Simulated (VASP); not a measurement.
# LuAs (Pm-3m) in VASP: single point with r2SCAN

Aim: the single point of LuAs with r2SCAN.

Everything below comes from runs of VASP 6.6.1. Logs are shortened: lines on timing, memory, paths and dates and some standing lists are left out, and cuts for length are marked.

## Step 1: The cell of the first run

It takes space group Pm-3m (No. 221, cubic). The conventional cell has a = 3.495 Å, b = 3.495 Å, c = 3.495 Å, α = 90.00°, β = 90.00°, γ = 90.00°. Within 4.0 Å of Lu (site symmetry m-3m) lie 8 As at 3.03 Å and 6 Lu at 3.49 Å. As (site symmetry m-3m) has 8 Lu at 3.03 Å and 6 As at 3.49 Å within 4.0 Å.

## Step 2: Single point, r2SCAN

Input file POSCAR:

```
LuAs
1.0
    3.4948491057      0.0000000000      0.0000000000
    0.0000000000      3.4948491057      0.0000000000
    0.0000000000      0.0000000000      3.4948491057
Lu As
1 1
Direct
    0.0000000000      0.0000000000      0.0000000000
    0.5000000000      0.5000000000      0.5000000000
```

Input file INCAR.step1:

```
SYSTEM = LuAs
PREC = Accurate
ENCUT = 660
ISMEAR = -1
SIGMA = 0.02
LREAL = .False.
LASPH = .True.
NELM = 120
NBANDS = 22
GGA = PE
ALGO = Normal
EDIFF = 1E-5
LWAVE = .True.
LCHARG = .False.
GGA_COMPAT = .False.
```

Input file INCAR.step2:

```
SYSTEM = LuAs
PREC = Accurate
ENCUT = 660
EDIFF = 1E-6
ISMEAR = -1
SIGMA = 0.02
LREAL = .False.
LASPH = .True.
NELM = 120
ALGO = Normal
ISIF = 2
LWAVE = .False.
LCHARG = .False.
METAGGA = R2SCAN
LMIXTAU = .True.
NBANDS = 22
ISTART = 1
GGA_COMPAT = .False.
```

Input file KPOINTS:

```
regular mesh
0
Gamma
  6 6 6
  0 0 0
```

Potentials or basis: VASP PAW PBE potentials, release 64 (Lu, As).

Command:

```bash
$ cat potpaw_PBE.64/Lu/POTCAR potpaw_PBE.64/As/POTCAR > POTCAR
$ cp INCAR.step1 INCAR
$ mpirun -np 1 vasp_std > vasp.out
$ cp INCAR.step2 INCAR
$ mpirun -np 1 vasp_std > vasp.out
```

OUTCAR:

```text
SYSTEM = LuAs
   PREC = Accurate
   ENCUT = 660
   EDIFF = 1E-6
   ISMEAR = -1
   LREAL = .False.
   LASPH = .True.
   NELM = 120
   ISIF = 2
   METAGGA = R2SCAN
   ISTART = 1

 ion  position               nearest neighbor table
   1  0.000  0.000  0.000-   2 3.03   2 3.03   2 3.03   2 3.03   2 3.03   2 3.03   2 3.03   2 3.03

   2  0.500  0.500  0.500-   1 3.03   1 3.03   1 3.03   1 3.03   1 3.03   1 3.03   1 3.03   1 3.03

  LATTYP: Found a simple cubic cell.
 ALAT       =     3.4948491057

  Lattice vectors:

 A1 = (   3.4948491057,   0.0000000000,   0.0000000000)
 A2 = (   0.0000000000,   3.4948491057,   0.0000000000)
 A3 = (   0.0000000000,   0.0000000000,   3.4948491057)

Analysis of symmetry for initial positions (statically):
=====================================================================
 Subroutine PRICEL returns:
 Original cell was already a primitive cell.

 Routine SETGRP: Setting up the symmetry group for a
 simple cubic supercell.

 Subroutine GETGRP returns: Found 48 space group operations
 (whereof 48 operations were pure point group operations)
 out of a pool of 48 trial point group operations.

The static configuration has the point symmetry O_h .

Analysis of symmetry for dynamics (positions and initial velocities):
=====================================================================
 Subroutine PRICEL returns:
 Original cell was already a primitive cell.

 Routine SETGRP: Setting up the symmetry group for a
 simple cubic supercell.

 Subroutine GETGRP returns: Found 48 space group operations
 (whereof 48 operations were pure point group operations)
 out of a pool of 48 trial point group operations.

The dynamic configuration has the point symmetry O_h .

 Subroutine INISYM returns: Found 48 space group operations
 (whereof 48 operations are pure point group operations),
 and found     1 'primitive' translations

----------------------------------------------------------------------------------------

                                     Primitive cell

  volume of cell :      42.6860

  direct lattice vectors                    reciprocal lattice vectors
     3.494849106  0.000000000  0.000000000     0.286135387  0.000000000  0.000000000
     0.000000000  3.494849106  0.000000000     0.000000000  0.286135387  0.000000000
     0.000000000  0.000000000  3.494849106     0.000000000  0.000000000  0.286135387

  length of vectors
     3.494849106  3.494849106  3.494849106     0.286135387  0.286135387  0.286135387

  position of ions in fractional coordinates (direct lattice)
     0.000000000  0.000000000  0.000000000
     0.500000000  0.500000000  0.500000000

  ion indices of the primitive-cell ions
   primitive index   ion index
                 1           1
                 2           2

----------------------------------------------------------------------------------------

 KPOINTS: regular mesh

Automatic generation of k-mesh.
 Grid dimensions read from file:
 generate k-points for:    6    6    6

 Generating k-lattice:

  Cartesian coordinates                     Fractional coordinates (reciprocal lattice)
     0.047689231  0.000000000  0.000000000     0.166666667  0.000000000  0.000000000
     0.000000000  0.047689231  0.000000000     0.000000000  0.166666667  0.000000000
     0.000000000  0.000000000  0.047689231     0.000000000  0.000000000  0.166666667

  Length of vectors
     0.047689231  0.047689231  0.047689231

  Shift w.r.t. Gamma in fractional coordinates (k-lattice)
     0.000000000  0.000000000  0.000000000

 Subroutine IBZKPT returns following result:
 ===========================================

 Found     20 irreducible k-points:

 Following reciprocal coordinates:
            Coordinates               Weight
  0.000000  0.000000  0.000000      1.000000
  0.166667  0.000000  0.000000      6.000000
  0.333333  0.000000  0.000000      6.000000
  0.500000  0.000000  0.000000      3.000000
  0.166667  0.166667  0.000000     12.000000
  0.333333  0.166667  0.000000     24.000000
[... 12 lines left out ...]
  0.500000  0.500000  0.333333      6.000000
  0.500000  0.500000  0.500000      1.000000
   k-points           NKPTS =     20   k-points in BZ     NKDIM =     20   number of bands    NBANDS=     22
   number of dos      NEDOS =    301   number of ions     NIONS =      2
   total plane-waves  NPLWV =  27000
   dimension x,y,z NGX =    30 NGY =   30 NGZ =   30
   dimension x,y,z NGXF=    60 NGYF=   60 NGZF=   60
   ions per type =               1   1
   NGX,Y,Z   is equivalent  to a cutoff of  14.27, 14.27, 14.27 a.u.
   NGXF,Y,Z  is equivalent  to a cutoff of  28.54, 28.54, 28.54 a.u.
 SYSTEM =  LuAs
   PREC   = accura    normal or accurate (medium, high low for compatibility)
   ISTART =      1    job   : 0-new  1-cont  2-samecut
   ICHARG =      0    charge: 1-file 2-atom 10-const
   ISPIN  =      1    spin polarized calculation?
   LNONCOLLINEAR =      F non collinear calculations
   LSORBIT =      F    spin-orbit coupling
   LASPH  =      T    aspherical Exc in radial PAW
   ENCUT  =  660.0 eV  48.51 Ry    6.96 a.u.   7.32  7.32  7.32*2*pi/ulx,y,z
   NELM   =    120;   NELMIN=  2; NELMDL=  0     # of ELM steps
   EDIFF  = 0.1E-05   stopping-criterion for ELM
   LREAL  =      F    real-space projection
   EDIFFG = 0.1E-04   stopping-criterion for IOM
   NSW    =      0    number of steps for IOM
   IBRION =     -1    ionic relax: 0-MD 1-quasi-New 2-CG
   NFREE  =      0    steps in history (QN), initial steepest desc. (CG)
   ISIF   =      2    stress and relaxation
   ISYM   =      2    0-nonsym 1-usesym 2-fastsym
   POTIM  = 0.5000    time-step for ionic-motion
   TEBEG  =    0.0;   TEEND  =   0.0 temperature during run
   PSTRESS=    0.0 pullay stress
   NELECT =      30.0000    total number of electrons
   NUPDOWN=      -1.0000    fix difference up-down
   EMIN   =  10.00;   EMAX   =-10.00  energy-range for DOS
   EFERMI =   0.00;   METHOD = LEGACY
   ISMEAR =    -1;   SIGMA  =   0.02  broadening in eV -4-tet -1-fermi 0-gaus
   EFERMI_NEDOS =   21; number of points for ismear=-14 and -15
   IALGO  =     38    algorithm
   IMIX   =      4    mixing-type and parameters
     AMIX     =   0.40;   BMIX     =  1.00
     AMIX_MAG =   1.60;   BMIX_MAG =  1.00
  volume/ion in A,a.u.               =      21.34       144.03
  Fermi-wavevector in a.u.,A,eV,Ry     =   1.455527  2.750546 28.824728  2.118558
  Thomas-Fermi vector in A             =   2.572551
   LORBIT       =      0    0 simple, 1 ext, 2 COOP (PROOUT), +10 PAW based schemes
   METAGGA = R2SCAN    functional components
   LHFCALC =     F    Hartree Fock is set to
   AEXX    =    0.0000 exact exchange contribution
   IVDW    =     0    specifies the selected vdW correction
   LEPSILON=     F    determine dielectric tensor
   LRPA    =     F    only Hartree local field effects (RPA)
 non-spin polarized calculation
  energy-cutoff  :      660.00
  volume of cell :       42.69
 maximum number of plane-waves:      1662
 NGX is ok and might be reduce to    30
   NGX = 15   NGY = 15   NGZ = 15

 number of electron      30.0000000 magnetization

 Free energy of the ion-electron system (eV)
  ---------------------------------------------------
  ext. energy  EPLUGINS =         0.00000000
  ---------------------------------------------------
  free energy    TOTEN  =       -54.89382946 eV

  energy without entropy =      -54.89164028  energy(sigma->0) =      -54.89273487

 E-fermi :   4.7671     XC(G=0): -11.9713

 val. band max:        4.7326192451   @ k =   0.5000   0.3333   0.0000
 cond. band min:       4.7910626623   @ k =   0.3333   0.3333   0.0000
 fundamental gap:      0.0584434172
 Fermi energy:         4.7670674880

 k-point     1 :       0.0000    0.0000    0.0000
  band No.  band energies     occupation
      1     -53.7376      2.00000
      2     -23.6560      2.00000
      3     -23.6560      2.00000
      4     -23.6560      2.00000
      5      -8.1595      2.00000
      6      -0.9467      2.00000
[... 14 lines left out ...]
     21       9.2468      0.00000
     22      15.6022      0.00000

 k-point     2 :       0.1667    0.0000    0.0000
  band No.  band energies     occupation
      1     -53.7354      2.00000
      2     -23.7211      2.00000
      3     -23.6497      2.00000
      4     -23.6497      2.00000
      5      -7.8316      2.00000
      6      -0.9629      2.00000
[... 14 lines left out ...]
     21       9.6952      0.00000
     22      13.9787      0.00000

 k-point     3 :       0.3333    0.0000    0.0000
  band No.  band energies     occupation
      1     -53.7311      2.00000
      2     -23.8485      2.00000
      3     -23.6371      2.00000
      4     -23.6371      2.00000
      5      -7.0135      2.00000
      6      -1.0231      2.00000
[... 14 lines left out ...]
     21      11.3067      0.00000
     22      11.8560      0.00000

 k-point     4 :       0.5000    0.0000    0.0000
  band No.  band energies     occupation
      1     -53.7289      2.00000
      2     -23.9108      2.00000
      3     -23.6307      2.00000
      4     -23.6307      2.00000
      5      -6.4427      2.00000
      6      -1.6530      2.00000
[... 14 lines left out ...]
     21      12.0182      0.00000
     22      12.0182      0.00000

 k-point     5 :       0.1667    0.1667    0.0000
  band No.  band energies     occupation
      1     -53.7332      2.00000
      2     -23.7179      2.00000
      3     -23.7091      2.00000
      4     -23.6436      2.00000
      5      -7.5375      2.00000
      6      -0.9574      2.00000
[... 14 lines left out ...]
     21      11.8054      0.00000
     22      14.2824      0.00000

 k-point     6 :       0.3333    0.1667    0.0000
  band No.  band energies     occupation
      1     -53.7289      2.00000
      2     -23.8386      2.00000
      3     -23.6982      2.00000
      4     -23.6315      2.00000
      5      -6.8211      2.00000
      6      -0.9924      2.00000
[... 14 lines left out ...]
     21      12.4456      0.00000
     22      13.4325      0.00000

 k-point     7 :       0.5000    0.1667    0.0000
  band No.  band energies     occupation
      1     -53.7268      2.00000
      2     -23.8997      2.00000
      3     -23.6907      2.00000
      4     -23.6254      2.00000
      5      -6.3455      2.00000
      6      -1.2423      2.00000
[... 224 lines left out ...]
      6      -0.9800      2.00000
[... 14 lines left out ...]
     21      11.5878      0.00000
     22      14.6879      0.00000

 k-point    17 :       0.3333    0.3333    0.3333
  band No.  band energies     occupation
      1     -53.7183      2.00000
      2     -23.7995      2.00000
      3     -23.7889      2.00000
      4     -23.7889      2.00000
      5      -5.7165      2.00000
      6      -0.9495      2.00000
[... 14 lines left out ...]
     21      11.7854      0.00000
     22      14.4866      0.00000

 k-point    18 :       0.5000    0.3333    0.3333
  band No.  band energies     occupation
      1     -53.7162      2.00000
      2     -23.8485      2.00000
      3     -23.7870      2.00000
      4     -23.7805      2.00000
      5      -5.4235      2.00000
      6      -0.9542      2.00000
[... 14 lines left out ...]
     21      12.6829      0.00000
     22      12.9808      0.00000

 k-point    19 :       0.5000    0.5000    0.3333
  band No.  band energies     occupation
      1     -53.7141      2.00000
      2     -23.8388      2.00000
      3     -23.8388      2.00000
      4     -23.7755      2.00000
      5      -5.1075      2.00000
      6      -0.9490      2.00000
[... 14 lines left out ...]
     21      12.4036      0.00000
     22      13.5926      0.00000

 k-point    20 :       0.5000    0.5000    0.5000
  band No.  band energies     occupation
      1     -53.7120      2.00000
      2     -23.8296      2.00000
      3     -23.8296      2.00000
      4     -23.8296      2.00000
      5      -4.6593      2.00000
      6      -0.9372      2.00000
[... 14 lines left out ...]
     21      12.9356      0.00000
     22      13.1043      0.00000

------------------------ aborting loop because EDIFF is reached ----------------------------------------

  FORCE on cell =-STRESS in cart. coord.  units (eV):
  Direction    XX          YY          ZZ          XY          YZ          ZX
  --------------------------------------------------------------------------------------
  -------------------------------------------------------------------------------------
  Total        0.1097672      0.1097672      0.1097672      0.0000000     -0.0000000     -0.0000000
  in kB        4.1200068      4.1200068      4.1200068      0.0000000     -0.0000000     -0.0000000
  external PRESSURE =       4.1200068 kB  Pullay stress =       0.0000000 kB

 VOLUME and BASIS-vectors are now :
 -----------------------------------------------------------------------------
  energy-cutoff  :      660.00
  volume of cell :       42.69
      direct lattice vectors                 reciprocal lattice vectors
     3.494849106  0.000000000  0.000000000     0.286135387  0.000000000  0.000000000
     0.000000000  3.494849106  0.000000000     0.000000000  0.286135387  0.000000000
     0.000000000  0.000000000  3.494849106     0.000000000  0.000000000  0.286135387

 POSITION                                       TOTAL-FORCE (eV/Angst)
 -----------------------------------------------------------------------------------
      0.00000      0.00000      0.00000         0.000000      0.000000      0.000000
      1.74742      1.74742      1.74742         0.000000      0.000000      0.000000
 -----------------------------------------------------------------------------------
    total drift:                                0.000000     -0.000000     -0.000000

  FREE ENERGIE OF THE ION-ELECTRON SYSTEM (eV)
  ---------------------------------------------------
  free  energy   TOTEN  =       -54.8938294576 eV

  energy  without entropy=      -54.8916402832  energy(sigma->0) =      -54.89273487
```

Wall time 83 s (1 thread of Intel Xeon 8481C, shared host); peak memory 0.2 GiB.

Results:

- Free energy: -54.8938 eV
- Pressure: 0.4 GPa
- Band gap on the k mesh: zero (bands 15 and 16 overlap by 0.43 eV)

Caveat: the structure was generated, so it needn't be the stable form of LuAs; semilocal functionals underestimate gaps, and a narrow one can read as zero; the PAW data sets were made with another functional, which shifts forces and pressure a little; spin-orbit coupling is left out, which moves the levels of the heavy elements.

The gap in the log of VASP goes by the Fermi energy; the results here count the filled bands.